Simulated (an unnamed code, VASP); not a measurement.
**Cross-check of BaPbO3 (BaPbO3 strained to the junction's net) between VASP and the unnamed code**

Wanted: the spread between two codes on one cell, functional and k mesh. The cell is generated by rule, not measured, and may not be a known phase. The structure shown is the end of the unnamed-code relaxation below.

Program: the unnamed code. Level of theory: plane waves, with VASP 6.6.1 beside it; PBE. Results are calculated unless marked as measured.

The structure was built from a prototype and need not be the compound's stable phase.

**1. The starting structure**

It takes space group P4/mmm (No. 123, tetragonal). The conventional cell has a = 4.345 Å, b = 4.345 Å, c = 4.356 Å, α = 90.00°, β = 90.00°, γ = 90.00°. O has 2 Pb at 2.18 Å and 4 Ba at 3.07 Å nearest. Nearest to O lie 2 Pb at 2.17 Å and 4 Ba at 3.08 Å. Nearest to Ba lie 12 O at 3.07 to 3.08 Å. Nearest to Pb lie 6 O at 2.17 to 2.18 Å. Farther neighbours and most contacts between anions are not listed.

**2. The unnamed code: relaxation, PBE**

The unnamed code runs on its default PAW (the set named soft_2) files.

This run makes the geometry at which the two programs are then compared.

input.yaml reads:

```yaml
crystal:
  lattice:
    - [4.345, 0.0, 0.0]
    - [0.0, 4.345, 0.0]
    - [0.0, 0.0, 4.3705]
  atoms:
    - { symbol: O, position: [0.5, 0.5, 0.0] }
    - { symbol: Ba, position: [0.0, 0.0, 0.0] }
    - { symbol: O, position: [0.5, 0.0, 0.5] }
    - { symbol: O, position: [0.0, 0.5, 0.5] }
    - { symbol: Pb, position: [0.5, 0.5, 0.5] }
kpoints:
  mp_grid: { grid: [8, 8, 7] }
scf:
  occupations: { method: fermi_dirac, width: 0.1 }
  max_iter: 150
hamiltonian:
  xc: pbe
relax:
  f_tol: 0.01
  max_steps: 40
  cell: { fix: [a, b, angles] }
```

Command:

```bash
$ dft run input.yaml --threads 8 --pin off --max-ram 40960MiB --backend cuda --events-out ev --progress --plain --runs-dir out
```

Numbers of over 12 decimals in the logs are rounded to 6 here.

The log of the run:

```text
Engine: dft, aarch64-unknown-linux-gnu
Pseudopotentials: kind: paw
Pseudopotential: O, paw, valence charge 6, recommended cutoff 420 eV (normal), O.paw
Pseudopotential: Ba, paw, valence charge 10, recommended cutoff 420 eV (normal), Ba.paw
Pseudopotential: Pb, paw, valence charge 14, recommended cutoff 420 eV (normal), Pb.paw
Functional definition: PBE
  parameter kappa = 0.804
  parameter beta = 0.066725
  exchange = pbe_x(kappa = kappa, mu = beta*pi^2/3)
  correlation = pbe_c(beta = beta)
[...]
Crystal: 5 atoms, lattice volume = 82.511 Å³
Basis set: ecut = 420 eV, 1599 PW (Γ), exchange–correlation on 60×60×60 points (8 copies of the dense FFT grid, shifted against one another)
Bands: 26, of which v1, the nominal top of the filled ones, is band 21 counted from 1 (20 counted from 0)
Symmetry: 16 space group operations
Space group: P4/mmm (ITA 123), of the structure as read, at distance tolerance 4.4e-5 Å
k-points: 60 of 448
Non-local potential: O, projectors of the file, l = 0: 2, l = 1: 2, l = 2: 1
Non-local potential: Ba, projectors of the file, l = 0: 3, l = 1: 2, l = 2: 2, l = 3: 2
Non-local potential: Pb, projectors of the file, l = 0: 2, l = 1: 2, l = 2: 2, l = 3: 2
PAW form: soft (Blöchl's): semilocal exchange-correlation on the pseudo side does not see the compensation charge
PAW one-centre angular grid: O, 110 points (default); XC on 64 Gauss nodes
PAW one-centre angular grid: Ba, 194 points (default); XC on 64 Gauss nodes
PAW one-centre angular grid: Pb, 590 points (default); XC on 64 Gauss nodes
Initial density: superposition of atomic densities (neutral atoms: chi_scale 0, normalization atom), corrected by the library's trained network
Initial wavefunctions: pseudopotential atomic-orbital guess
[...]
Functional: x = pbe(κ = 0.804, μ = 0.219515), c = pbe(β = 0.066725)
SCF iter   1: F=—  HF=-19559.099720 eV  |F-HF|=—  |Δ(HF+E_count)|=         —  Δρ=1.38e-3  dr2=1.01e-3  ethr=1.77e-3  ⟨swp⟩=10.1  Hψ=9854  notcnv=0
preconditioner: auto → Kerker (q_TF=auto, 2.438 Å⁻¹)  [metal: Δε(μ)=0.107 eV  Ē_g=15.440 eV  σ=0.100 eV  W_gap=0.25  n_scr=18 (ndim 8)  ℏωp=26.5 eV  f_vac=0.003  D(μ)=0.74/eV (n_scr^D=0)]
SCF iter   2: F=—  HF=-19559.100269 eV  |F-HF|=—  |Δ(HF+E_count)|=   5.49e-4  Δρ=9.44e-4  dr2=8.39e-4  ethr=2.41e-6  ⟨swp⟩=2.8  Hψ=3647  notcnv=0
[...]
SCF iter   8: F=-19559.099965 eV  HF=-19559.099965 eV  |F-HF|=4.04e-8  |Δ(HF+E_count)|=   1.37e-7  Δρ=6.67e-6  dr2=4.81e-8  ethr=2.38e-10  ⟨swp⟩=4.1  Hψ=6780  notcnv=0
SCF 1 converged in 8 iterations: F = -19559.099965 eV  dr2 = 4.81e-8
  greatest PAW one-centre occupation: 0.986 electrons in one spin orbital (limit 2), on the Pb atom at site 4 (counted from 0), in its partial waves of l = 2
relax step   1: F+E_penalty+E_count = -19559.09996461 eV  Δ(F+E_penalty+E_count) = +0.000e0 eV  max|allowed force component| = 2.657e-24 eV/Å  Δτ_max = 0.0000 Å  P = -0.088 GPa  Ω = 82.511 Å³  fix = [a, b, alpha, beta, gamma]  reactions: a +0.194, b +0.194 GPa  (8 SCF iters, dr2 threshold 1.00e-7 eV, accepted)
[...]
relax step   2: F+E_penalty+E_count = -19559.10119705 eV  Δ(F+E_penalty+E_count) = -1.232e-3 eV  max|allowed force component| = 2.430e-25 eV/Å  Δτ_max = 0.0000 Å  P = +0.206 GPa  Ω = 82.268 Å³  energy of the carried Pulay correction = +6.879e-4 eV  fix = [a, b, alpha, beta, gamma]  reactions: a +0.341, b +0.341 GPa  (6 SCF iters, dr2 threshold 5.00e-7 eV, accepted)
[...]
relax step   3: F+E_penalty+E_count = -19559.10127519 eV  Δ(F+E_penalty+E_count) = -7.813e-5 eV  max|allowed force component| = 8.126e-26 eV/Å  Δτ_max = 0.0000 Å  P = +0.238 GPa  Ω = 82.242 Å³  energy of the carried Pulay correction = +7.611e-4 eV  fix = [a, b, alpha, beta, gamma]  reactions: a +0.357, b +0.357 GPa  (6 SCF iters, dr2 threshold 9.84e-9 eV, accepted)
[...]
relax step   4: F+E_penalty+E_count = -19559.10048760 eV  Δ(F+E_penalty+E_count) = +7.876e-4 eV  max|allowed force component| = 1.049e-26 eV/Å  Δτ_max = 0.0000 Å  P = +0.222 GPa  Ω = 82.242 Å³  fix = [a, b, alpha, beta, gamma]  reactions: a +0.347, b +0.347 GPa  stress off target by 2.82e-2 GPa on what of the cell is left free  SCF on the basis re-selected at this cell (its energy is not comparable with the rows above)  (6 SCF iters)
basis re-selected at this cell: Δ(F+E_penalty+E_count) = +7.876e-4 eV, ΔP = -0.016 GPa vs the last step (what re-selecting the basis moved, of the pressure what is left beyond the Pulay correction that the steps carried, after the strain that the cell walked since its last selection, with what the two solves' SCF thresholds leave and, on support functions, any second-order correction that the steps lacked; it is no m [...]
SCF converged after 6 iterations
Free energy (F): -19559.100488 eV
Harris-Foulkes:  -19559.100488 eV  (|F-HF|=3.64e-12)
Internal energy: -19559.070242 eV  (E = F + TS)
E sigma→0 (E₀):  -19559.085365 eV
Entropy (-TS):   -0.030246 eV (-6.049 meV/atom)
Fermi energy:    8.722644 eV
--- Per-component energies (eV) ---
  E_band       = -38.309269
  E_kinetic    = 983.438542
  E_local      = -2404.322504  (includes V_loc(G=0)·N_el)
  E_nonlocal   = 556.196962
  E_hartree    = 934.327206
  E_xc         = -607.292166
  E_vxc        = -547.536346  (∫ρ·V_xc dr)
  E_paw        = -16116.351807  (= ΣΔE_a)
  E_vpaw       = -494.747489  (= ΣTr[D̂ρ^β])
  E_aug_tail   = 0.007191  (compensation charges beyond the density's cutoff)
  E_ewald      = -2905.073664
  E_smearing   = -0.030246  (= −TS)
  E_closure    = 0.000000  (closes the sum)
  Σ components = -19559.100488   (vs F -19559.100488, Δ=0.00e0)
--- Forces (eV/Å), atoms counted from 1 ---
  atom   1  O      0.00000000     0.00000000     0.00000000
  atom   2  Ba     0.00000000     0.00000000     0.00000000
  atom   3  O     -0.00000000    -0.00000000     0.00000000
  atom   4  O      0.00000000     0.00000000     0.00000000
  atom   5  Pb     0.00000000    -0.00000000     0.00000000
  max |Σ_I F_I| component: 1.22e-26 eV/Å
--- Stress (GPa, compression-positive) ---
        0.347039       0.000000       0.000000
        0.000000       0.347039       0.000000
        0.000000       0.000000      -0.028210
  P = ⅓ Tr σ = 0.2220 GPa (2.220 kbar)
--- Band table (eV; the first three rows and the last of 60) ---
  k-point 0: bands = [... 17 lower, 7.7085, 7.7085, 8.0066, 8.0094, 8.0094, 13.3018, 13.3204, 14.8358, ... 1 higher]
  k-point 1: bands = [... 17 lower, 7.6724, 7.6724, 7.9733, 7.9733, 8.4747, 13.5575, 13.5907, 15.1844, ... 1 higher]
  k-point 2: bands = [... 17 lower, 7.6097, 7.6097, 7.8908, 7.8908, 9.9263, 14.1499, 14.2268, 15.6114, ... 1 higher]
  k-point 59: bands = [... 17 lower, 8.4871, 8.4871, 8.4938, 8.5373, 13.3357, 13.4132, 13.4132, 14.8374, ... 1 higher]
--- Relaxed structure (3 steps of the walk, 3 accepted, 1 SCFs on fresh bases) ---
  F+E_penalty+E_count = -19559.10048760 eV   max|allowed force component| = 1.049e-26 eV/Å   (the final SCF, on the basis selected at the relaxed cell)
  cell:  # Å, volume = 82.2422 Å³
    - [4.345, 0.0, 0.0]
    - [0.0, 4.345, 0.0]
    - [0.0, 0.0, 4.356276]
  atoms:
    - { symbol: O, position: [0.5, 0.5, 0.0] }
    - { symbol: Ba, position: [0, 0, 0.0] }
    - { symbol: O, position: [0.5, 0, 0.5] }
    - { symbol: O, position: [0, 0.5, 0.5] }
    - { symbol: Pb, position: [0.5, 0.5, 0.5] }
```

Run time: 2.5 s. Hardware: 1 × NVIDIA GB200 with 8 threads of Arm Neoverse V2, shared host; peak memory 1.1 GiB.

**3. VASP: single point, PBE**

The same cell, functional, mesh and smearing now go to VASP, with its own data sets.

Lines of VASP's logs that name or quote its potential files are left out.

INCAR reads:

```
SYSTEM = BaPbO3
PREC = Accurate
ENCUT = 600
EDIFF = 1E-06
NELM = 120
ISMEAR = -1
SIGMA = 0.1
LREAL = .FALSE.
ALGO = Normal
GGA = PE
NBANDS = 27
LORBIT = 11
LWAVE = .FALSE.
LCHARG = .FALSE.
ISIF = 2
LASPH = .TRUE.
GGA_COMPAT = .FALSE.
KPAR = 2
```

POSCAR reads:

```
BaPbO3
1.0
    4.3450000000      0.0000000000      0.0000000000
    0.0000000000      4.3450000000      0.0000000000
    0.0000000000      0.0000000000      4.3562756887
O Ba Pb
3 1 1
Direct
    0.5000000000      0.5000000000      0.0000000000
    0.5000000000      0.0000000000      0.5000000000
    0.0000000000      0.5000000000      0.5000000000
    0.0000000000      0.0000000000      0.0000000000
    0.5000000000      0.5000000000      0.5000000000
```

KPOINTS reads:

```
Automatic mesh
0
Gamma
8 8 7
0 0 0
```

Potentials, in the order of the species: O, Ba_sv and Pb_d (PBE family, release 64).

Command:

```bash
$ mpirun -np 2 vasp_std
```

The log of the run:

```text
[banner, memory and clock lines left out]
running    2 mpi-ranks, on    1 nodes
 distrk:  each k-point on    1 cores,    2 groups
 distr:  one band on    1 cores,    1 groups

 POSCAR found type information on POSCAR O BaPb
 POSCAR found :  3 types and       5 ions
 LDA part: xc-table for (Slater+PW92), standard interpolation
 POSCAR, INCAR and KPOINTS ok, starting setup
 FFT: planning ... GRIDC
 FFT: planning ... GRID_SOFT
 FFT: planning ... GRID
 WAVECAR not read
 entering main loop
       N       E                     dE             d eps       ncg     rms          rms(c)
DAV:   1     0.487654441598E+03    0.48765E+03   -0.23309E+04  3240   0.188E+03
DAV:   2     0.239649152959E+02   -0.46369E+03   -0.44424E+03  3648   0.466E+02
DAV:   3    -0.309209002788E+02   -0.54886E+02   -0.53213E+02  3969   0.163E+02
DAV:   4    -0.331930615565E+02   -0.22722E+01   -0.22634E+01  4685   0.334E+01
DAV:   5    -0.332487152460E+02   -0.55654E-01   -0.55610E-01  4463   0.455E+00    0.127E+01
DAV:   6    -0.287090667386E+02    0.45396E+01   -0.24989E+01  4807   0.481E+01    0.537E+00
DAV:   7    -0.286565772483E+02    0.52489E-01   -0.16197E+00  4321   0.925E+00    0.268E+00
DAV:   8    -0.286367866670E+02    0.19791E-01   -0.34385E-01  4118   0.424E+00    0.760E-01
DAV:   9    -0.286253472812E+02    0.11439E-01   -0.64551E-02  5116   0.257E+00    0.187E-01
DAV:  10    -0.286264067518E+02   -0.10595E-02   -0.55281E-03  4509   0.609E-01    0.810E-02
DAV:  11    -0.286267344501E+02   -0.32770E-03   -0.55408E-04  4310   0.228E-01    0.276E-02
DAV:  12    -0.286267700147E+02   -0.35565E-04   -0.18969E-04  4912   0.172E-01    0.225E-02
DAV:  13    -0.286267662614E+02    0.37533E-05   -0.24849E-05  4463   0.393E-02    0.102E-02
DAV:  14    -0.286267652484E+02    0.10131E-05   -0.93185E-06  4665   0.274E-02    0.193E-03
DAV:  15    -0.286267650903E+02    0.15802E-06   -0.88102E-07  2445   0.775E-03
   1 F= -.28626765E+02 E0= -.28611265E+02  d E =-.309995E-01
```

From OUTCAR (step 3):

```text
ion  position               nearest neighbor table
   1  0.500  0.500  0.000-   5 2.18   5 2.18   4 3.07   4 3.07   4 3.07   4 3.07
   2  0.500  0.000  0.500-   5 2.17   5 2.17   4 3.08   4 3.08   4 3.08   4 3.08
   3  0.000  0.500  0.500-   5 2.17   5 2.17   4 3.08   4 3.08   4 3.08   4 3.08
   4  0.000  0.000  0.000-   1 3.07   1 3.07   1 3.07   1 3.07   3 3.08   2 3.08   3 3.08   3 3.08
                             3 3.08   2 3.08   2 3.08   2 3.08   5 3.77   5 3.77   5 3.77   5 3.77
   5  0.500  0.500  0.500-   2 2.17   3 2.17   2 2.17   3 2.17   1 2.18   1 2.18   4 3.77   4 3.77
                             4 3.77   4 3.77   4 3.77   4 3.77   4 3.77   4 3.77

  LATTYP: Found a simple tetragonal cell.
 ALAT       =     4.3450000000
 C/A-ratio  =     1.0025950952

 Subroutine GETGRP returns: Found 16 space group operations
 (whereof 16 operations were pure point group operations)

The static configuration has the point symmetry D_4h.

 Found     60 irreducible k-points:

   k-points           NKPTS =     60   k-points in BZ     NKDIM =     60   number of bands    NBANDS=     27

   dimension x,y,z NGX =    36 NGY =   36 NGZ =   36
   dimension x,y,z NGXF=    72 NGYF=   72 NGZF=   72

   ENCUT  =  600.0 eV  44.10 Ry    6.64 a.u.   8.68  8.68  8.70*2*pi/ulx,y,z

   NELECT =      42.0000    total number of electrons

 k-points in reciprocal lattice and weights: Automatic mesh
   0.00000000  0.00000000  0.00000000       0.002
   0.12500000  0.00000000  0.00000000       0.009
   0.25000000  0.00000000  0.00000000       0.009
   0.37500000  0.00000000  0.00000000       0.009
   0.50000000  0.00000000  0.00000000       0.004
   0.12500000  0.12500000  0.00000000       0.009
   0.25000000  0.12500000  0.00000000       0.018
   0.37500000  0.12500000  0.00000000       0.018
   0.50000000  0.12500000  0.00000000       0.009
[...]
0.50000000  0.37500000  0.42857143       0.018
   0.50000000  0.50000000  0.42857143       0.004

 average (electrostatic) potential at core
       1 -70.1985       2 -70.2163       3 -70.2163       4 -34.4797       5 -92.3512

 E-fermi :   3.3475

 k-point     1 :       0.0000    0.0000    0.0000
  band No.  band energies     occupation
    ...
     18       2.3590      1.99990
     19       2.3590      1.99990
     20       2.6288      1.99849
     21       2.6318      1.99844
     22       2.6318      1.99844
     23       7.8720      0.00000
     24       7.8906      0.00000
     25       9.4238      0.00000
     26      10.0448      0.00000
     27      10.0577      0.00000

 k-point     2 :       0.1250    0.0000    0.0000
  band No.  band energies     occupation
    ...
     18       2.3172      1.99993
     19       2.3279      1.99993
     20       2.5997      1.99887
     21       2.6016      1.99885
     22       2.9664      1.95671
     23       8.0877      0.00000
     24       8.1046      0.00000
     25       9.6959      0.00000
     26      10.0750      0.00000
     27      10.1914      0.00000

 k-point     3 :       0.2500    0.0000    0.0000
  band No.  band energies     occupation
    ...
     17       2.0638      1.99999
     18       2.2522      1.99996
     19       2.2617      1.99996
     20       2.5316      1.99943
     21       2.5323      1.99942
     22       4.1351      0.00076
     23       8.5985      0.00000
     24       8.6517      0.00000
     25      10.1429      0.00000
     26      10.4589      0.00000
    ...

  Total        0.4840471      0.4840471      0.2885192      0.0000000     -0.0000000     -0.0000000
  in kB        9.4298180      9.4298180      5.6207001      0.0000000     -0.0000000     -0.0000000
  external PRESSURE =       8.1601120 kB  Pullay stress =       0.0000000 kB

  energy-cutoff  :      600.00
  volume of cell :       82.24
      direct lattice vectors                 reciprocal lattice vectors
     4.345000000  0.000000000  0.000000000     0.230149597  0.000000000  0.000000000
     0.000000000  4.345000000  0.000000000     0.000000000  0.230149597  0.000000000
     0.000000000  0.000000000  4.356275689     0.000000000  0.000000000  0.229553883

 POSITION                                       TOTAL-FORCE (eV/Angst)
 -----------------------------------------------------------------------------------
      2.17250      2.17250      0.00000         0.000000      0.000000      0.000000
      2.17250      0.00000      2.17814         0.000000      0.000000      0.000000
      0.00000      2.17250      2.17814         0.000000      0.000000      0.000000
      0.00000      0.00000      0.00000         0.000000      0.000000      0.000000
      2.17250      2.17250      2.17814         0.000000      0.000000      0.000000
 -----------------------------------------------------------------------------------
    total drift:                                0.000000      0.000000      0.000000

  FREE ENERGIE OF THE ION-ELECTRON SYSTEM (eV)
  ---------------------------------------------------
  free  energy   TOTEN  =       -28.6267650903 eV

  energy  without entropy=      -28.5957656208  energy(sigma->0) =      -28.61126536

 total charge
# of ion       s       p       d       tot
------------------------------------------
    1        1.568   3.385   0.000   4.953
    2        1.568   3.386   0.000   4.954
    3        1.568   3.386   0.000   4.954
    4        1.996   5.626   0.211   7.833
    5        1.065   0.783  10.034  11.881
--------------------------------------------------
tot          7.766  16.565  10.245  34.576

[... 3 further parts left out ...]
```

The run ends at a pressure of 0.82 GPa.

**4. Side by side**

Known differences besides the potentials themselves: the cutoff is 420 eV in the unnamed code and 600 eV in VASP; the unnamed code's pressure holds a Pulay correction, VASP's none. Total energies have different zeros and are not compared.

The two programs side by side:

| quantity | unnamed code | VASP | difference |
| --- | --- | --- | --- |
| pressure (GPa) | 0.22 | 0.82 | -0.59 |

**5. Outcome**

| Quantity | Value |
| --- | --- |
| difference in pressure (single point, PBE) | -0.59 GPa |

What this shows: The difference in pressure is -0.59 GPa (single point, PBE), within the 1 GPa picked in this series as the mark of a large difference. Such differences can come from data sets, numerical settings and the points named under the comparisons, not from the functional's error against experiment.

[Lines on the potential files, build, host, timing and source positions are cut from VASP's logs without a mark.]

[Logs are printed without paths, hosts, clocks, repeated set-up lines and the standing remarks that a program may print on its own settings, such as how far it seeks lower states.]

[Hosts, paths, dates, database ids (printed as entryN), source tags and the programs' standing remarks are cut or masked in the printed files.]

[VASP runs that did not converge can be left out without a line of their own.]
